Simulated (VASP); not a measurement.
# GaN(110): relaxation, ionisation energy and affinity, part 3 of 3

Where do the bulk band edges lie against the vacuum outside GaN(110)? The cell is generated by rule, not measured, and may not be a known phase.

VASP 6.6.1, plane waves and PAW; the level of theory is named at each step.

So far, gap on the k-mesh (eV): step 3 (band edges of the bulk) 2.18.

## 5. Potential and states of the slab

Level of this step: r2SCAN; plane waves and PAW (Ga, N) (VASP).

A static run writes the electrostatic potential without exchange and correlation (LVHAR), which is flat in the vacuum and gives the level to count from. The dipole correction cancels the field that unlike faces would set up across the vacuum.

INCAR reads:

```
SYSTEM = GaN
PREC = Normal
ENCUT = 440
EDIFF = 1E-06
NELM = 120
ISMEAR = 0
SIGMA = 0.03
LREAL = Auto
ALGO = Normal
METAGGA = R2SCAN
LASPH = .TRUE.
NBANDS = 54
LORBIT = 11
LWAVE = .FALSE.
LCHARG = .TRUE.
KPAR = 4
IDIPOL = 3
LDIPOL = .TRUE.
DIPOL = 0.5 0.5 0.5
LVHAR = .TRUE.
LVACPOTAV = .TRUE.
NEDOS = 1500
```

POSCAR reads:

```
GaN
1.0
    3.2002304819      0.0000000000      0.0000000000
    0.0000000000      4.5258093502      0.0000000000
    0.0000000000      0.0000000000     28.8009219275
Ga N
9 9
Direct
    0.0000000000      0.0415369158      0.2844662825
    0.5000000000      0.4961627085      0.3312848068
    0.0000000000      0.9953320064      0.3891968371
    0.5000000000      0.4939289523      0.4441405286
    0.0000000000      0.9953647413      0.5000000000
    0.5000000000      0.4939289523      0.5558594714
    0.0000000000      0.9953320064      0.6108031629
    0.5000000000      0.4961627085      0.6687151932
    0.0000000000      0.0415369158      0.7155337175
    0.0000000000      0.7420447309      0.3327753967
    0.5000000000      0.2450787840      0.2761321294
    0.0000000000      0.7444762628      0.4444257735
    0.5000000000      0.2460537521      0.3884402327
    0.0000000000      0.7444762628      0.5555742265
    0.5000000000      0.2454070331      0.5000000000
    0.0000000000      0.7420447309      0.6672246033
    0.5000000000      0.2460537521      0.6115597673
    0.5000000000      0.2450787840      0.7238678706
```

KPOINTS reads:

```
Automatic mesh
0
Gamma
8 5 1
0 0 0
```

KPOINTS_OPT reads:

```
Line mode
14
Line-mode
Reciprocal
  0.00000000   0.00000000   0.00000000 GAMMA
  0.50000000   0.00000000   0.00000000 X

  0.50000000   0.00000000   0.00000000 X
  0.50000000   0.50000000   0.00000000 S

  0.50000000   0.50000000   0.00000000 S
  0.00000000   0.50000000   0.00000000 Y

  0.00000000   0.50000000   0.00000000 Y
  0.00000000   0.00000000   0.00000000 GAMMA

  0.00000000   0.00000000   0.00000000 GAMMA
  0.50000000   0.50000000   0.00000000 S
```

PAW data sets: Ga and N (PBE family, release 64).

Command:

```bash
mpirun -np 4 vasp_std
```

Log:

```text
[... set-up lines as in an earlier step ...]
 entering main loop
       N       E                     dE             d eps       ncg     rms          rms(c)
DAV:   1     0.368330975248E+03    0.36833E+03   -0.27742E+04  1628   0.982E+02
DAV:   2    -0.156687120870E+03   -0.52502E+03   -0.50494E+03  2172   0.235E+02
DAV:   3    -0.225214969137E+03   -0.68528E+02   -0.67618E+02  1952   0.887E+01
DAV:   4    -0.227557119511E+03   -0.23422E+01   -0.23296E+01  2144   0.188E+01
DAV:   5    -0.227621136283E+03   -0.64017E-01   -0.63877E-01  2106   0.288E+00    0.262E+01
DAV:   6    -0.192981871323E+03    0.34639E+02   -0.49808E+01  1890   0.244E+01    0.117E+01
DAV:   7    -0.193726465289E+03   -0.74459E+00   -0.50074E+00  2048   0.754E+00    0.663E+00
DAV:   8    -0.193672353848E+03    0.54111E-01   -0.46288E-01  1986   0.305E+00    0.173E+00
DAV:   9    -0.193649220087E+03    0.23134E-01   -0.11940E-01  1994   0.144E+00    0.332E-01
DAV:  10    -0.193653123216E+03   -0.39031E-02   -0.14955E-02  1900   0.532E-01    0.213E-01
DAV:  11    -0.193656948291E+03   -0.38251E-02   -0.41132E-03  1880   0.302E-01    0.941E-02
DAV:  12    -0.193658742005E+03   -0.17937E-02   -0.16573E-03  1796   0.176E-01    0.446E-02
DAV:  13    -0.193660260754E+03   -0.15187E-02   -0.93492E-04  1798   0.135E-01    0.317E-02
DAV:  14    -0.193661693222E+03   -0.14325E-02   -0.54353E-04  1830   0.109E-01    0.145E-02
DAV:  15    -0.193662241110E+03   -0.54789E-03   -0.14428E-04  1922   0.521E-02    0.934E-03
DAV:  16    -0.193662459639E+03   -0.21853E-03   -0.95021E-05  1796   0.319E-02    0.616E-03
DAV:  17    -0.193662521702E+03   -0.62063E-04   -0.16156E-05  1726   0.154E-02    0.327E-03
DAV:  18    -0.193662618490E+03   -0.96788E-04   -0.12715E-05  1724   0.145E-02    0.204E-03
DAV:  19    -0.193662712124E+03   -0.93634E-04   -0.60204E-06  1692   0.128E-02    0.157E-03
DAV:  20    -0.193662801193E+03   -0.89069E-04   -0.55073E-06  1644   0.116E-02    0.109E-03
DAV:  21    -0.193662866739E+03   -0.65546E-04   -0.21833E-06  1600   0.912E-03    0.871E-04
DAV:  22    -0.193662830804E+03    0.35935E-04   -0.20399E-06  1528   0.895E-03    0.371E-04
DAV:  23    -0.193662827659E+03    0.31452E-05   -0.93078E-07  1436   0.713E-03    0.412E-04
DAV:  24    -0.193662833423E+03   -0.57636E-05   -0.34160E-07  1296   0.441E-03    0.270E-04
DAV:  25    -0.193662864860E+03   -0.31437E-04   -0.36925E-07  1304   0.437E-03    0.118E-04
DAV:  26    -0.193662927784E+03   -0.62924E-04   -0.12799E-06  1410   0.784E-03    0.396E-04
DAV:  27    -0.193662891997E+03    0.35787E-04   -0.79806E-07  1300   0.638E-03    0.278E-04
DAV:  28    -0.193662899229E+03   -0.72324E-05   -0.25522E-07  1260   0.396E-03    0.283E-04
DAV:  29    -0.193662902735E+03   -0.35063E-05   -0.21378E-07  1230   0.351E-03    0.315E-04
DAV:  30    -0.193662885997E+03    0.16738E-04   -0.23415E-07  1224   0.356E-03    0.240E-04
[...]
DAV:  35    -0.193662889761E+03    0.15993E-04   -0.20170E-07  1182   0.323E-03    0.437E-04
DAV:  36    -0.193662904342E+03   -0.14581E-04   -0.22256E-07  1164   0.369E-03    0.486E-04
DAV:  37    -0.193662887787E+03    0.16555E-04   -0.15226E-07  1164   0.286E-03    0.428E-04
DAV:  38    -0.193662904727E+03   -0.16940E-04   -0.13132E-07  1164   0.260E-03    0.490E-04
DAV:  39    -0.193662887758E+03    0.16969E-04   -0.12338E-07  1164   0.248E-03    0.426E-04
DAV:  40    -0.193662910699E+03   -0.22941E-04   -0.20178E-07  1164   0.331E-03    0.512E-04
DAV:  41    -0.193662885424E+03    0.25274E-04   -0.28339E-07  1164   0.371E-03    0.420E-04
DAV:  42    -0.193662902371E+03   -0.16947E-04   -0.23673E-07  1164   0.343E-03    0.484E-04
DAV:  43    -0.193662893352E+03    0.90188E-05   -0.26270E-07  1164   0.407E-03    0.445E-04
DAV:  44    -0.193662899334E+03   -0.59817E-05   -0.20129E-07  1152   0.346E-03    0.473E-04
DAV:  45    -0.193662894934E+03    0.43994E-05   -0.11071E-07  1152   0.252E-03    0.461E-04
DAV:  46    -0.193662895069E+03   -0.13459E-06   -0.46548E-08  1132   0.167E-03
 -----------------------------------------------------------------------------
|                                                                             |
|           W    W    AA    RRRRR   N    N  II  N    N   GGGG   !!!           |
|           W    W   A  A   R    R  NN   N  II  NN   N  G    G  !!!           |
|           W    W  A    A  R    R  N N  N  II  N N  N  G       !!!           |
|           W WW W  AAAAAA  RRRRR   N  N N  II  N  N N  G  GGG   !            |
|           WW  WW  A    A  R   R   N   NN  II  N   NN  G    G                |
|           W    W  A    A  R    R  N    N  II  N    N   GGGG   !!!           |
|                                                                             |
|     Did not find any points to average over, which means that no vacuum     |
|     field-free region was found. Please increase the size of  your cell     |
|     in the dimension of the dipole correction to obtain accurate            |
|     workfunction values.                                                    |
|                                                                             |
 -----------------------------------------------------------------------------

   1 F= -.19366290E+03 E0= -.19366290E+03  d E =-.946225E-12
 Start KPOINTS_OPT (optional k-point list driver)
k-point batch [1-15\70]
       N       E                     dE             ncg
DAV:   1    -0.318006721045E+03   -0.16872E+05     1620
DAV:   2    -0.732575898456E+04   -0.70078E+04     2142
DAV:   3    -0.824211536960E+04   -0.91636E+03     1944
DAV:   4    -0.827290592390E+04   -0.30791E+02     2040
DAV:   5    -0.827377203111E+04   -0.86611E+00     2128
DAV:   6    -0.827380627846E+04   -0.34247E-01     2100
DAV:   7    -0.827380741256E+04   -0.11341E-02     2184
DAV:   8    -0.827380745333E+04   -0.40764E-04     2090
DAV:   9    -0.827380745511E+04   -0.17824E-05     1664
DAV:  10    -0.827380745522E+04   -0.11318E-06     1314
[...]
k-point batch [61-70\70]
       N       E                     dE             ncg
DAV:   1     0.426366000127E+02   -0.17991E+05     1080
DAV:   2    -0.455726088046E+04   -0.45999E+04     1482
DAV:   3    -0.512578178087E+04   -0.56852E+03     1312
DAV:   4    -0.514381692614E+04   -0.18035E+02     1448
DAV:   5    -0.514430974197E+04   -0.49282E+00     1448
DAV:   6    -0.514432857500E+04   -0.18833E-01     1448
DAV:   7    -0.514432937154E+04   -0.79654E-03     1464
DAV:   8    -0.514432940647E+04   -0.34925E-04     1408
DAV:   9    -0.514432940791E+04   -0.14446E-05     1168
DAV:  10    -0.514432940802E+04   -0.10911E-06     1016
```

Wall time 8.3 min (4 MPI ranks of AMD EPYC 7R43, shared host); peak memory 1.9 GiB.

From OUTCAR (step 5):

```text
   NELECT =      72.0000    total number of electrons

 E-fermi :  -1.5695

 k-point     1 :       0.0000    0.0000    0.0000
  band No.  band energies     occupation
    ...
     32      -2.1184      2.00000
     33      -1.9512      2.00000
     34      -1.8841      2.00000
     35      -1.7664      2.00000
     36      -1.7034      2.00000
     37       0.2344      0.00000
     38       0.8064      0.00000
     39       1.8632      0.00000
     40       2.2771      0.00000
     41       2.7111      0.00000
    ...

  Total        0.2460888     -1.9348528     -2.4880883      0.0000000      0.0000000      0.0000000
  in kB        0.9451887     -7.4314681     -9.5563594      0.0000000      0.0000000      0.0000000
  external PRESSURE =      -5.3475463 kB  Pullay stress =       0.0000000 kB

 POSITION                                       TOTAL-FORCE (eV/Angst)
 -----------------------------------------------------------------------------------
      0.00000      0.18799      8.19289         0.000000     -0.014720      0.015978
      1.60012      2.24554      9.54131         0.000000     -0.011107      0.009656
      0.00000      4.50468     11.20923         0.000000      0.010879     -0.013075
      1.60012      2.23543     12.79166         0.000000      0.005744      0.006154
      0.00000      4.50483     14.40046         0.000000     -0.016565      0.000000
      1.60012      2.23543     16.00927         0.000000      0.005744     -0.006154
      0.00000      4.50468     17.59169         0.000000      0.010879      0.013075
      1.60012      2.24554     19.25961         0.000000     -0.011107     -0.009656
      0.00000      0.18799     20.60803         0.000000     -0.014720     -0.015978
      0.00000      3.35835      9.58424         0.000000      0.002635      0.010886
      1.60012      1.10918      7.95286         0.000000      0.007811     -0.010302
      0.00000      3.36936     12.79987        -0.000000      0.006705     -0.009604
      1.60012      1.11359     11.18744         0.000000      0.007399      0.007592
      0.00000      3.36936     16.00105        -0.000000      0.006705      0.009604
      1.60012      1.11067     14.40046         0.000000     -0.014129      0.000000
      0.00000      3.35835     19.21668         0.000000      0.002635     -0.010886
      1.60012      1.11359     17.61349        -0.000000      0.007399     -0.007592
      1.60012      1.10918     20.84806        -0.000000      0.007811      0.010302
 -----------------------------------------------------------------------------------
    total drift:                                0.000000     -0.059755     -0.000039

  FREE ENERGIE OF THE ION-ELECTRON SYSTEM (eV)
  ---------------------------------------------------
  free  energy   TOTEN  =      -193.6628950691 eV

  energy  without entropy=     -193.6628950691  energy(sigma->0) =     -193.66289507

 vacuum level on the upper side and lower side of the slab         4.342         4.342

[... 9 parts as in an earlier step ...]

[... 9 further parts left out ...]
```

Numbers from this step:

```yaml
electronic_cycles: 46
free_energy_toten: -193.6629 eV
fermi_energy: -1.569 eV
least_gap_on_mesh_and_path: 1.933 eV
least_direct_gap_on_mesh_and_path: 1.938 eV
vacuum_levels: 4.342, 4.342 eV
ionisation_potentials_of_the_upper_and_lower_face: 6.041, 6.041 eV
electron_affinities_of_the_upper_and_lower_face: 4.108, 4.108 eV
```

The electronic bands at the labelled points (eV, zero at the valence-band top; v1 is the highest filled band, c1 the lowest empty one):

```
          point     v4     v3     v2     v1    c1    c2    c3    c4
              Γ  -0.25  -0.19  -0.07   0.00  1.93  2.51  3.56  3.98
0.46 of the way  -1.17  -0.92  -0.34  -0.20  3.48  3.60  4.45  4.78
              X  -1.59  -1.53  -0.32  -0.24  3.26  3.43  4.06  4.45
0.54 of the way  -1.52  -1.43  -0.29  -0.21  3.77  3.81  5.17  5.32
              S  -1.29  -1.19  -0.31  -0.19  3.67  3.78  5.44  5.75
0.54 of the way  -1.11  -1.06  -0.18  -0.17  4.06  4.10  5.72  5.99
              Y  -1.06  -1.03  -0.25  -0.24  3.86  3.88  4.95  5.15
0.46 of the way  -0.69  -0.68  -0.16  -0.16  3.31  3.37  4.03  4.50
              Γ  -0.25  -0.19  -0.07   0.00  1.93  2.51  3.56  3.98
0.46 of the way  -0.96  -0.79  -0.23  -0.15  3.65  3.76  4.75  5.23
              S  -1.29  -1.19  -0.31  -0.19  3.67  3.78  5.44  5.75
```

Of the projections kept (Ga, N), the largest for each band there; the rest of the weight can lie on other orbitals:

```
point      v4      v3      v2      v1       c1       c2       c3       c4
    Γ  N 0.69  N 0.72  N 0.75  N 0.77   N 0.51   N 0.55   N 0.57  Ga 0.77
    X  N 0.63  N 0.63  N 0.78  N 0.78  Ga 0.91  Ga 0.91  Ga 0.84  Ga 0.80
    S  N 0.63  N 0.65  N 0.78  N 0.79  Ga 0.83  Ga 0.80  Ga 0.67  Ga 0.66
    Y  N 0.59  N 0.61  N 0.75  N 0.75  Ga 0.65  Ga 0.65   N 0.51  Ga 0.62
    Γ  N 0.69  N 0.72  N 0.75  N 0.77   N 0.51   N 0.55   N 0.57  Ga 0.77
    S  N 0.63  N 0.65  N 0.78  N 0.79  Ga 0.83  Ga 0.80  Ga 0.67  Ga 0.66
```

The planar average of the electrostatic potential oscillates, so the rows of the table below give means over windows of 1 Å about each position, cut where the curve ends. Its maxima inside the range that stand out by 2 % of the span (Å: eV): 8.4: -1.85, 10.5: -1.31, 11.9: -1.83, 13.6: -1.70, 15.2: -1.70, 16.9: -1.83, 18.3: -1.31, 20.4: -1.85. Its minima: 7.9: -3.45, 9.3: -3.98, 11.0: -3.65, 13.0: -3.72, 14.6: -3.68, 15.8: -3.72, 17.8: -3.65, 19.5: -3.98, 20.9: -3.45.

Zero at the Fermi level. Planar average of the electrostatic potential against height; means over each step:

height (Å), planar average of the electrostatic potential (eV) and a bar from the least value:
```
        0       5.91 ##############################
        1       5.91 ##############################
        2       5.91 ##############################
        3       5.91 ##############################
        4       5.91 ##############################
        5       5.91 ##############################
        6       5.83 ##############################
        7       3.96 ########################
        8      -2.61 ###
        9      -3.28 
       10      -2.74 ##
       11      -3.08 #
       12      -2.38 ###
       13      -3.19 #
       14      -2.78 ##
       15      -2.46 ###
       16      -3.39 
       17      -2.48 ###
       18      -2.65 ##
       19      -3.26 
       20      -2.91 ##
       21      -2.01 ####
       22       4.89 ###########################
       23       5.87 ##############################
       24       5.91 ##############################
       25       5.91 ##############################
       26       5.91 ##############################
       27       5.91 ##############################
       28       5.91 ##############################
```

Density of states in the PAW spheres, an atom over height of the layer and energy from the Fermi level.

Values in states/eV, 22 rows by 13 columns, each cell a mean:
```
0.00 0.00 0.00 0.00 0.00 0.00 0.00 0.00 0.00 0.00 0.00 0.00 0.00
0.11 0.04 0.02 0.05 0.03 0.01 0.01 0.01 0.03 0.05 0.02 0.04 0.11
1.64 0.40 0.22 0.40 0.19 0.10 0.09 0.10 0.19 0.40 0.22 0.40 1.64
0.22 0.11 0.08 0.16 0.16 0.19 0.18 0.19 0.16 0.16 0.08 0.11 0.22
0.49 0.28 0.24 0.41 0.43 0.45 0.52 0.45 0.43 0.41 0.24 0.28 0.49
0.69 0.41 0.44 0.62 0.61 0.58 0.56 0.58 0.61 0.62 0.44 0.41 0.69
0.71 0.46 0.52 0.60 0.57 0.59 0.58 0.59 0.57 0.60 0.52 0.46 0.71
0.48 0.43 0.45 0.66 0.50 0.53 0.51 0.53 0.50 0.66 0.45 0.43 0.48
0.32 0.30 0.41 0.51 0.55 0.54 0.52 0.54 0.55 0.51 0.41 0.30 0.32
0.32 0.38 0.37 0.49 0.43 0.39 0.41 0.39 0.43 0.49 0.37 0.38 0.32
0.23 0.30 0.32 0.42 0.39 0.42 0.43 0.42 0.39 0.42 0.32 0.30 0.23
0.26 0.36 0.33 0.39 0.31 0.35 0.37 0.35 0.31 0.39 0.33 0.36 0.26
0.11 0.17 0.18 0.21 0.20 0.23 0.22 0.23 0.20 0.21 0.18 0.17 0.11
0.11 0.20 0.13 0.16 0.10 0.10 0.09 0.10 0.10 0.16 0.13 0.20 0.11
0.13 0.27 0.20 0.23 0.13 0.16 0.19 0.16 0.13 0.23 0.20 0.27 0.13
0.18 0.42 0.27 0.26 0.21 0.17 0.13 0.17 0.21 0.26 0.27 0.42 0.18
0.27 0.59 0.73 0.49 0.55 0.44 0.39 0.44 0.55 0.49 0.73 0.59 0.27
0.14 0.27 0.60 0.37 0.53 0.67 0.69 0.67 0.53 0.37 0.60 0.27 0.14
0.05 0.12 0.16 0.11 0.19 0.20 0.22 0.20 0.19 0.11 0.16 0.12 0.05
0.02 0.05 0.06 0.04 0.09 0.10 0.10 0.10 0.09 0.04 0.06 0.05 0.02
0.00 0.00 0.00 0.00 0.00 0.00 0.00 0.00 0.00 0.00 0.00 0.00 0.00
0.00 0.00 0.00 0.00 0.00 0.00 0.00 0.00 0.00 0.00 0.00 0.00 0.00
```
Columns: height of the layer (Å) from 8 to 20.8 (not evenly spaced); rows upwards: energy from the Fermi level (eV) from -7.9 to 0.5.

Valence density in the cb plane at fractional x = 0.000, with atoms of Ga and N within 0.2 Å of it. It is the smooth field of the valence electrons, not physical close to the nuclei.

Values in e/Å³, 7 rows by 16 columns, each cell a mean:
```
0.0 0.0 0.0 0.0 0.0 0.0 0.0 0.1 0.2 1.0 0.5 0.1 0.8 0.8 0.1 0.6
0.0 0.0 0.0 0.0 0.0 0.0 0.0 0.0 0.3 2.7 1.3 0.2 2.1 2.0 0.2 1.4
0.0 0.0 0.0 0.0 0.0 0.0 0.0 0.0 0.1 1.5 0.6 0.1 1.1 1.0 0.1 0.7
0.0 0.0 0.0 0.0 0.0 0.0 0.0 0.0 0.1 0.2 0.1 0.0 0.2 0.2 0.0 0.1
0.0 0.0 0.0 0.0 0.0 0.0 0.0 0.1 0.1 0.1 0.1 0.1 0.1 0.1 0.1 0.1
0.0 0.0 0.0 0.0 0.0 0.0 0.0 0.1 0.2 0.1 0.1 0.2 0.1 0.1 0.2 0.1
0.0 0.0 0.0 0.0 0.0 0.0 0.0 0.1 0.1 0.2 0.2 0.1 0.2 0.2 0.1 0.2
```
Columns run along c (16.0 Å, from fractional 0.00 to 0.56 of the cell), rows up along b (4.5 Å). Atoms in or near the plane, at fractional coordinates: Ga at (0.28, 0.04), Ga at (0.39, 0.00), Ga at (0.50, 0.00), N at (0.33, 0.74), N at (0.44, 0.74), N at (0.56, 0.74).

Electrostatic potential energy in the cb plane at fractional x = 0.000, with atoms of Ga and N within 0.2 Å of it. With pseudopotentials it is smooth inside the atoms' cores, unlike the true potential.

Ten even steps from '0' (-29 eV) to '9' (5 eV), each cell a mean:
```
99999999999999999998537745786489747875499647
99999999999999999998754454126444454125444454
99999999999999999999887871003765660004766760
99999999999999999999999982004888871005888870
99999999999999999999999997458999986458999986
99999999999999999999999998889999998889999998
99999999999999999999999998889999998889999998
99999999999999999999998888889999998888999998
99999999999999999999876678888888888888888888
99999999999999999998744446888644578888644578
99999999999999999998459954786467447886367458
99999999999999999997469964885599837885599747
```
Columns run along c (16.0 Å, from fractional 0.00 to 0.56 of the cell; values clipped at the 3rd and 97th percentile), rows up along b (4.5 Å). Atoms in or near the plane, at fractional coordinates: Ga at (0.28, 0.04), Ga at (0.39, 0.00), Ga at (0.50, 0.00), N at (0.33, 0.74), N at (0.44, 0.74), N at (0.56, 0.74).

The map of layer states is cut here 0.5 eV above the Fermi level, so it leaves out the states above that.

The vacuum level lies 6.04 eV above the highest filled level at the upper face; both faces agree, as the slab has next to no dipole.

The program found no field-free point at its default tolerance, but its printed level agrees with the flat part of the planar average.

## 6. Lining up bulk and slab

This step: band edges against the vacuum, r2SCAN; plane waves and PAW (VASP 6.6.1).

Derived from the runs above.

Numbers from this step:

```
ionisation energy       : 6.235 eV
offset spread           : 0.03000 eV
bulk gap                : 2.177 eV
slab gap                : 1.933 eV
electron affinity       : 4.058 eV
buckling                : 0.2400 Å
tilt                    : 14.60 degree
surface energy, relaxed : 2.086 J/m²
```

The averaged core potentials of the four middle atoms lie -4.429 eV from those of the bulk run. The bulk valence top (2.536 eV), moved by that offset, is taken from the upper vacuum level (4.342 eV).

## 7. Results

| Quantity | Value |
| --- | --- |
| ionisation energy | 6.23 eV |
| electron affinity | 4.06 eV |
| buckling | 0.240 Å |
| surface energy, relaxed | 2.09 J/m² |

**Reading.** The bulk valence-band top lies 6.23 eV below the vacuum of GaN(110), and the conduction-band bottom 4.06 eV. The top layer buckles by 0.24 Å, a tilt of 15°, with N outermost. The surface costs 2.09 J/m². The slab's least gap is 1.93 eV, against 2.18 eV in the bulk. Confinement widens it, surface states can narrow it, and the two gaps need not lie at the same wave vector; the faces' own affinities count to the slab's lowest empty state. The offsets of the four middle atoms spread by 0.03 eV; a shift common to all four would not show in it. One thickness was run. Semilocal band edges put the valence top too high and the gap too small. Spin-orbit coupling, left out here, would raise the valence top further.

[Lines on the potential files, build, host, timing and source positions are cut from VASP's logs without a mark.]

[Logs are printed without paths, hosts, clocks, repeated set-up lines and the standing remarks that a program may print on its own settings, such as how far it seeks lower states.]

[Hosts, paths, dates, database ids (printed as entryN), source tags and the programs' standing remarks are cut or masked in the printed files.]

[Runs that stopped without an error message from VASP are left out.]

[In band tables of VASP the shares of atoms and orbitals are scaled to a sum of 1 inside the atoms' spheres.]
